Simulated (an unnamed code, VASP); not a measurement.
# CoCl2 (CdI2 prototype): VASP beside the unnamed code, part 2 of 2

Aim: how closely do two programs agree when they are given the same cell, functional and k mesh? The cell is invented: As first built, before any earlier steps moved the atoms or strained the cell (in the runner's words): CdI2 prototype, lattice guessed from radii. It may not be a known or stable phase. The cell is taken from a series of runs on this material, whose earlier steps may have relaxed, scaled, displaced or heated it; both programs get it as it stands.

VASP 6.6.1 and the unnamed code.

So far: Starting point; the unnamed code: single point, r2SCAN, DFT+U.

## (3) VASP: single point, r2SCAN, DFT+U

Level of this step: r2SCAN, DFT+U (Co d 1.75 eV), spin-polarised from a ferrimagnetic start; plane waves and PAW (Co, Cl); invented cell (VASP).

The same cell, functional, mesh and smearing now go to VASP, with its own data sets.

Lines of VASP's logs that name or quote its potential files are left out.

File INCAR:

```
SYSTEM = CoCl2
PREC = Accurate
ENCUT = 580
EDIFF = 1E-06
NELM = 200
ISMEAR = -1
SIGMA = 0.05
LREAL = .FALSE.
ALGO = Normal
METAGGA = R2SCAN
LASPH = .TRUE.
NBANDS = 50
ISPIN = 2
MAGMOM = 2.66 2.66 -2.66 0.04 0.04 0.04 0.04 0.04 0.04
LDAU = .TRUE.
LDAUTYPE = 2
LDAUL = 2 -1
LDAUU = 1.75 0
LDAUJ = 0 0
LDAUPRINT = 1
LMAXMIX = 4
LORBIT = 11
LWAVE = .FALSE.
LCHARG = .FALSE.
ISIF = 2
GGA_COMPAT = .FALSE.
LMIXTAU = .TRUE.
KPAR = 2
```

File POSCAR:

```
CoCl2
1.0
    0.0000000000      0.0000000000     -5.7512713150
    0.0000000000      6.1830883660      0.0000000000
    5.3547115980     -3.0915441830      0.0000000000
Co Cl
3 6
Direct
    0.0000000000      0.0000000000      0.0000000000
    0.0000000000      0.3333333333      0.6666666667
    0.0000000000      0.6666666667      0.3333333333
    0.7682260130      0.3333333333      1.0000000000
    0.7682260130      0.6666666667      0.6666666667
    0.7682260130      0.0000000000      0.3333333333
    0.2317739870      0.3333333333      0.3333333333
    0.2317739870      0.6666666667      1.0000000000
    0.2317739870      0.0000000000      0.6666666667
```

File KPOINTS:

```
Automatic mesh
0
Gamma
5 5 5
0 0 0
```

PAW data sets: Co and Cl (PBE family, release 64).

Started as:

```console
$ mpirun -np 2 vasp_std
```

Numbers of over 12 decimals in the logs are rounded to 6 here.

Output:

```text
[banner, memory and clock lines left out]
running    2 mpi-ranks, on    1 nodes
 distrk:  each k-point on    1 cores,    2 groups
 distr:  one band on    1 cores,    1 groups

 POSCAR found type information on POSCAR CoCl
 POSCAR found :  2 types and       9 ions
|                                                                             |
|               ----> ADVICE to this user running VASP <----                  |
|                                                                             |
|     You enforced a specific xc type in the INCAR file but a different       |
|     [... a line on the potential file left out ...]
|     I HOPE YOU KNOW WHAT YOU ARE DOING!                                     |
|                                                                             |

 LDA part: xc-table for (None), standard interpolation
 POSCAR, INCAR and KPOINTS ok, starting setup
 FFT: planning ... GRIDC
 FFT: planning ... GRID_SOFT
 FFT: planning ... GRID
 WAVECAR not read
 entering main loop
       N       E                     dE             d eps       ncg     rms          rms(c)
DAV:   1     0.652607699520E+03    0.65261E+03   -0.30995E+04  3800   0.147E+03
DAV:   2     0.115704148713E+02   -0.64104E+03   -0.59848E+03  4012   0.354E+02
DAV:   3    -0.933520394618E+02   -0.10492E+03   -0.10196E+03  4572   0.157E+02
DAV:   4    -0.983909861545E+02   -0.50389E+01   -0.49957E+01  4728   0.380E+01
DAV:   5    -0.985775785773E+02   -0.18659E+00   -0.18643E+00  5816   0.704E+00    0.240E+01
DAV:   6    -0.908243776473E+02    0.77532E+01   -0.75524E+01  4922   0.965E+01    0.456E+01
DAV:   7    -0.853403215214E+02    0.54841E+01   -0.24452E+01  4800   0.694E+01    0.274E+01
DAV:   8    -0.806016537382E+02    0.47387E+01   -0.63344E+00  4644   0.369E+01    0.164E+01
DAV:   9    -0.826211770368E+02   -0.20195E+01   -0.32713E+00  4840   0.249E+01    0.757E+00
DAV:  11    -0.834301449126E+02   -0.43010E+00   -0.38330E-01  5530   0.903E+00    0.187E+00
DAV:  12    -0.835660531443E+02   -0.13591E+00   -0.12842E-01  5246   0.375E+00    0.139E+00
DAV:  13    -0.836043637181E+02   -0.38311E-01   -0.29554E-02  5550   0.219E+00    0.925E-01
DAV:  14    -0.836188225288E+02   -0.14459E-01   -0.24064E-02  5548   0.263E+00    0.322E-01
DAV:  15    -0.836196429742E+02   -0.82045E-03   -0.85937E-03  4864   0.627E-01    0.200E-01
DAV:  16    -0.836198845874E+02   -0.24161E-03   -0.69888E-04  6220   0.283E-01    0.117E-01
DAV:  17    -0.836199222937E+02   -0.37706E-04   -0.26464E-04  5976   0.241E-01    0.471E-02
DAV:  18    -0.836199435570E+02   -0.21263E-04   -0.99349E-05  5646   0.110E-01    0.363E-02
DAV:  19    -0.836199506610E+02   -0.71040E-05   -0.22196E-05  5512   0.363E-02    0.216E-02
DAV:  20    -0.836199497016E+02    0.95938E-06   -0.10007E-05  5574   0.577E-02    0.972E-03
DAV:  21    -0.836199528893E+02   -0.31877E-05   -0.34624E-06  4688   0.241E-02    0.631E-03
DAV:  22    -0.836199525839E+02    0.30539E-06   -0.11973E-06  2744   0.946E-03
   1 F= -.83619953E+02 E0= -.83619953E+02  d E =-.284273E-10  mag=     2.9999
```

Parts of OUTCAR (step 3):

```text
ion  position               nearest neighbor table
   1  0.000  0.000  0.000-   5 2.45   6 2.45   7 2.45   9 2.45   8 2.45   4 2.45
   2  0.000  0.333  0.667-   4 2.45   9 2.45   8 2.45   6 2.45   7 2.45   5 2.45
   3  0.000  0.667  0.333-   8 2.45   6 2.45   4 2.45   9 2.45   5 2.45   7 2.45
   4  0.768  0.333  0.000-   2 2.45   1 2.45   3 2.45
   5  0.768  0.667  0.667-   1 2.45   3 2.45   2 2.45
   6  0.768  0.000  0.333-   1 2.45   3 2.45   2 2.45
   7  0.232  0.333  0.333-   1 2.45   2 2.45   3 2.45
   8  0.232  0.667  0.000-   3 2.45   1 2.45   2 2.45
   9  0.232  0.000  0.667-   1 2.45   2 2.45   3 2.45

  LATTYP: Found a hexagonal cell.
 ALAT       =     6.1830883660
 C/A-ratio  =     0.9301615915

 Subroutine GETGRP returns: Found 12 space group operations
 (whereof 12 operations were pure point group operations)

The static configuration has the point symmetry D_3d.

 Found     19 irreducible k-points:

   k-points           NKPTS =     19   k-points in BZ     NKDIM =     19   number of bands    NBANDS=     50

   dimension x,y,z NGX =    48 NGY =   50 NGZ =   50
   dimension x,y,z NGXF=    96 NGYF=  100 NGZF=  100

   ENCUT  =  580.0 eV  42.63 Ry    6.53 a.u.  11.29 12.14 12.14*2*pi/ulx,y,z

   NELECT =      69.0000    total number of electrons

 k-points in reciprocal lattice and weights: Automatic mesh
   0.00000000  0.00000000  0.00000000       0.008
   0.20000000  0.00000000  0.00000000       0.016
   0.40000000  0.00000000  0.00000000       0.016
   0.00000000  0.20000000  0.00000000       0.048
   0.20000000  0.20000000  0.00000000       0.096
   0.40000000  0.20000000  0.00000000       0.096
   0.00000000  0.40000000 -0.00000000       0.048
   0.20000000  0.40000000 -0.00000000       0.096
   0.40000000  0.40000000 -0.00000000       0.096
[...]
0.40000000  0.40000000  0.20000000       0.048
   0.40000000 -0.20000000 -0.40000000       0.048

atom =   1  type =  1  l = 2

 onsite density matrix

spin component  1

  0.9702 -0.0000 -0.0000 -0.0168  0.0000
 -0.0000  0.9784 -0.0000 -0.0000 -0.0168
 -0.0000 -0.0000  0.9625 -0.0000  0.0000
 -0.0168 -0.0000 -0.0000  0.9784 -0.0000
  0.0000 -0.0168  0.0000 -0.0000  0.9702

spin component  2

  0.4654  0.0000 -0.0000  0.4006 -0.0000
  0.0000  0.6164  0.0000 -0.0000  0.4006
 -0.0000  0.0000  0.0258 -0.0000  0.0000
  0.4006 -0.0000 -0.0000  0.6164 -0.0000
 -0.0000  0.4006  0.0000 -0.0000  0.4654

 occupancies and eigenvectors

  o =  0.0258  v =  0.0000  0.0000  0.0000  0.0000  0.0000  0.0000  0.0000  1.0000  0.0000 -0.0000      0.0000  0.0000  0.0000  0.0000  0.0000  0.0000  0.0000  0.0000  0.0000  0.0000
  o =  0.1333  v =  0.0000  0.0000  0.0000  0.0000  0.0000 -0.7698  0.0000 -0.0000  0.6382 -0.0000      0.0000  0.0000  0.0000  0.0000  0.0000  0.0000  0.0000  0.0000  0.0000  0.0000
  o =  0.1333  v =  0.0000  0.0000  0.0000  0.0000  0.0000  0.0000  0.6382 -0.0000 -0.0000 -0.7698      0.0000  0.0000  0.0000  0.0000  0.0000  0.0000  0.0000  0.0000  0.0000  0.0000
  o =  0.9485  v =  0.0000  0.0000  0.0000  0.0000  0.0000 -0.6382  0.0000  0.0000 -0.7698  0.0000      0.0000  0.0000  0.0000  0.0000  0.0000  0.0000  0.0000  0.0000  0.0000  0.0000
  o =  0.9485  v =  0.0000  0.0000  0.0000  0.0000  0.0000  0.0000 -0.7698 -0.0000 -0.0000 -0.6382      0.0000  0.0000  0.0000  0.0000  0.0000  0.0000  0.0000  0.0000  0.0000  0.0000
  o =  0.9570  v = -0.7856 -0.0000 -0.0000 -0.6187  0.0000  0.0000  0.0000  0.0000  0.0000  0.0000      0.0000  0.0000  0.0000  0.0000  0.0000  0.0000  0.0000  0.0000  0.0000  0.0000
  o =  0.9570  v =  0.0000  0.6187 -0.0000 -0.0000  0.7856  0.0000  0.0000  0.0000  0.0000  0.0000      0.0000  0.0000  0.0000  0.0000  0.0000  0.0000  0.0000  0.0000  0.0000  0.0000
  o =  0.9625  v =  0.0000 -0.0000 -1.0000  0.0000 -0.0000  0.0000  0.0000  0.0000  0.0000  0.0000      0.0000  0.0000  0.0000  0.0000  0.0000  0.0000  0.0000  0.0000  0.0000  0.0000
  o =  0.9916  v =  0.6187 -0.0000 -0.0000 -0.7856  0.0000  0.0000  0.0000  0.0000  0.0000  0.0000      0.0000  0.0000  0.0000  0.0000  0.0000  0.0000  0.0000  0.0000  0.0000  0.0000
  o =  0.9916  v =  0.0000 -0.7856  0.0000  0.0000  0.6187  0.0000  0.0000  0.0000  0.0000  0.0000      0.0000  0.0000  0.0000  0.0000  0.0000  0.0000  0.0000  0.0000  0.0000  0.0000

atom =   2  type =  1  l = 2

 onsite density matrix

spin component  1

  0.9702 -0.0000 -0.0000 -0.0168  0.0000
 -0.0000  0.9784 -0.0000  0.0000 -0.0168
 -0.0000 -0.0000  0.9625 -0.0000  0.0000
 -0.0168  0.0000 -0.0000  0.9784 -0.0000
  0.0000 -0.0168  0.0000 -0.0000  0.9702

spin component  2

  0.4654  0.0000 -0.0000  0.4006 -0.0000
[...]
o =  0.9491  v =  0.0000 -0.7700 -0.0000 -0.0000 -0.6381  0.0000  0.0000  0.0000  0.0000  0.0000      0.0000  0.0000  0.0000  0.0000  0.0000  0.0000  0.0000  0.0000  0.0000  0.0000
  o =  0.9568  v =  0.0000  0.0000  0.0000  0.0000  0.0000 -0.7836 -0.0000 -0.0000 -0.6213 -0.0000      0.0000  0.0000  0.0000  0.0000  0.0000  0.0000  0.0000  0.0000  0.0000  0.0000
  o =  0.9568  v =  0.0000  0.0000  0.0000  0.0000  0.0000  0.0000 -0.6213  0.0000  0.0000 -0.7836      0.0000  0.0000  0.0000  0.0000  0.0000  0.0000  0.0000  0.0000  0.0000  0.0000
  o =  0.9626  v =  0.0000  0.0000  0.0000  0.0000  0.0000  0.0000 -0.0000 -1.0000  0.0000 -0.0000      0.0000  0.0000  0.0000  0.0000  0.0000  0.0000  0.0000  0.0000  0.0000  0.0000
  o =  0.9916  v =  0.0000  0.0000  0.0000  0.0000  0.0000  0.6213 -0.0000 -0.0000 -0.7836 -0.0000      0.0000  0.0000  0.0000  0.0000  0.0000  0.0000  0.0000  0.0000  0.0000  0.0000
  o =  0.9916  v =  0.0000  0.0000  0.0000  0.0000  0.0000  0.0000 -0.7836  0.0000  0.0000  0.6213      0.0000  0.0000  0.0000  0.0000  0.0000  0.0000  0.0000  0.0000  0.0000  0.0000

 average (electrostatic) potential at core
       1 -91.0123       2 -91.0123       3 -91.0174       4 -95.6778       5 -95.6778
       6 -95.6778       7 -95.6778       8 -95.6778       9 -95.6778

 E-fermi :   2.8299

 spin component 1
 k-point     1 :       0.0000    0.0000    0.0000
  band No.  band energies     occupation
    ...
     32       0.9452      1.00000
     33       0.9795      1.00000
     34       0.9795      1.00000
     35       1.3987      1.00000
     36       1.3987      1.00000
     37       4.4224      0.00000
     38       5.2944      0.00000
     39       5.2944      0.00000
     40       7.2144      0.00000
     41       8.5205      0.00000
    ...

 k-point     2 :       0.2000    0.0000    0.0000
  band No.  band energies     occupation
    ...
     32       0.9098      1.00000
     33       1.0626      1.00000
     34       1.0626      1.00000
     35       1.4657      1.00000
     36       1.4657      1.00000
     37       4.4336      0.00000
     38       5.3378      0.00000
     39       5.3378      0.00000
     40       7.5908      0.00000
     41       8.7376      0.00000
    ...

 k-point     3 :       0.4000    0.0000    0.0000
  band No.  band energies     occupation
    ...
     32       0.9549      1.00000
     33       1.2992      1.00000
     34       1.2992      1.00000
     35       1.5769      1.00000
     36       1.5769      1.00000
     37       4.4493      0.00000
     38       5.4149      0.00000
     39       5.4149      0.00000
     40       8.2782      0.00000
     41       8.8811      0.00000
    ...

 k-point     4 :       0.0000    0.2000    0.0000
  band No.  band energies     occupation
    ...
     32       0.9224      1.00000
     33       1.0980      1.00000
     34       1.1452      1.00000
     35       1.3169      1.00000
     36       1.3946      1.00000
     37       4.4693      0.00000
     38       5.2902      0.00000
     39       5.3085      0.00000
     40       7.7385      0.00000
     41       8.5505      0.00000
    ...

 k-point     5 :       0.2000    0.2000    0.0000
  band No.  band energies     occupation
    ...
     32       0.9392      1.00000
     33       1.0582      1.00000
     34       1.2464      1.00000
     35       1.3720      1.00000
     36       1.4298      1.00000
     37       4.4808      0.00000
     38       5.2861      0.00000
     39       5.3573      0.00000
     40       8.0333      0.00000
     41       8.6449      0.00000
    ...

 k-point     6 :       0.4000    0.2000    0.0000
  band No.  band energies     occupation
    ...
     32       1.0086      1.00000
     33       1.1833      1.00000
     34       1.3494      1.00000
     35       1.4307      1.00000
     36       1.4934      1.00000
     37       4.4980      0.00000
     38       5.3276      0.00000
     39       5.3990      0.00000
     40       8.5488      0.00000
     41       8.8006      0.00000
    ...

  Total       -0.5249803     -0.5249803     -0.1739670      0.0000000     -0.0000000      0.0000000
  in kB       -4.4172113     -4.4172113     -1.4637678      0.0000000     -0.0000000      0.0000000
  external PRESSURE =      -3.4327301 kB  Pullay stress =       0.0000000 kB

  energy-cutoff  :      580.00
  volume of cell :      190.42
      direct lattice vectors                 reciprocal lattice vectors
     0.000000000  0.000000000 -5.751271315     0.000000000  0.000000000 -0.173874600
     0.000000000  6.183088366  0.000000000     0.093375711  0.161731475  0.000000000
     5.354711598 -3.091544183  0.000000000     0.186751421  0.000000000  0.000000000

 POSITION                                       TOTAL-FORCE (eV/Angst)
 -----------------------------------------------------------------------------------
      0.00000      0.00000      0.00000         0.000000     -0.000000     -0.000000
      3.56981     -0.00000      0.00000         0.000000     -0.000000     -0.000000
      1.78490      3.09154      0.00000         0.000000     -0.000000     -0.000000
      0.00000      2.06103     -4.41828        -0.000897     -0.000518     -0.140963
      3.56981      2.06103     -4.41828         0.000897     -0.000518     -0.140963
      1.78490     -1.03051     -4.41828         0.000000      0.001036     -0.140963
      1.78490      1.03051     -1.33300         0.000000     -0.001036      0.140963
      0.00000      4.12206     -1.33300        -0.000897      0.000518      0.140963
      3.56981     -2.06103     -1.33300         0.000897      0.000518      0.140963
 -----------------------------------------------------------------------------------
    total drift:                               -0.000000      0.000000     -0.000000

  FREE ENERGIE OF THE ION-ELECTRON SYSTEM (eV)
  ---------------------------------------------------
  free  energy   TOTEN  =       -83.6199525839 eV

  energy  without entropy=      -83.6199525839  energy(sigma->0) =      -83.61995258

 total charge
# of ion       s       p       d       tot
------------------------------------------
    1        0.288   0.316   7.031   7.635
    2        0.288   0.316   7.031   7.635
    3        0.288   0.316   7.030   7.634
    4        1.608   3.567   0.000   5.175
    5        1.608   3.567   0.000   5.175
    6        1.608   3.567   0.000   5.175
    7        1.608   3.567   0.000   5.175
    8        1.608   3.567   0.000   5.175
    9        1.608   3.567   0.000   5.175
--------------------------------------------------
tot         10.511  22.351  21.092  53.954

 magnetization (x)
# of ion       s       p       d       tot
------------------------------------------
    1        0.022   0.016   2.670   2.708
    2        0.022   0.016   2.670   2.708
    3       -0.022  -0.016  -2.670  -2.708
    4        0.003   0.035   0.000   0.038
    5        0.003   0.035   0.000   0.038
    6        0.003   0.035   0.000   0.038
    7        0.003   0.035   0.000   0.038
    8        0.003   0.035   0.000   0.038
    9        0.003   0.035   0.000   0.038
--------------------------------------------------
tot          0.039   0.224   2.671   2.933

[... 6 further parts left out ...]
```

The magnetic state follows from one typed start and may not be the lowest.

## (4) Comparison

Known differences besides the potentials themselves: VASP starts from the moments at which the unnamed code ended; U acts on the PAW sphere in VASP and on atomic orbitals in the unnamed code, so only states and trends compare; VASP keeps PBE cores, the unnamed code makes them for the functional; the data sets hold 93 valence electrons in the unnamed code (on its default PAW (the set named soft_2) files) and 69 in VASP; the cutoff is 500 eV in the unnamed code and 580 eV in VASP; site moments are counted in spheres of each program's own size. Total energies have different zeros and are not compared.

Both answers:

```tsv
quantity	unnamed code	VASP	difference
gap on the k mesh (eV)	2.782	2.757	+0.026
total moment (μB)	3.00	3.00	0.00
moment on Co1 (μB)	2.66	2.71	-0.05
moment on Co2 (μB)	2.66	2.71	-0.05
moment on Co3 (μB)	-2.66	-2.71	+0.05
```

A gap on the mesh is an upper bound, since the band edges may lie between its points.

## (5) Summary of results

| Quantity | Value |
| --- | --- |
| difference in gap on the k mesh (single point, r2SCAN, DFT+U) | 0.026 eV |

The difference in gap on the k mesh is 0.026 eV (single point, r2SCAN, DFT+U). The data sets hold unlike numbers of valence electrons (93 in the unnamed code and 69 in VASP), so part of the differences may come from the potentials. How closely two codes agree says nothing of how well the functional describes the real material.

[Lines on the potential files, build, host, timing and source positions are cut from VASP's logs without a mark.]

[Logs are printed without paths, hosts, clocks, repeated set-up lines and the standing remarks that a program may print on its own settings, such as how far it seeks lower states.]

[Hosts, paths, dates, database ids (printed as entryN), source tags and the programs' standing remarks are cut or masked in the printed files.]

[VASP runs that did not converge can be left out without a line of their own.]
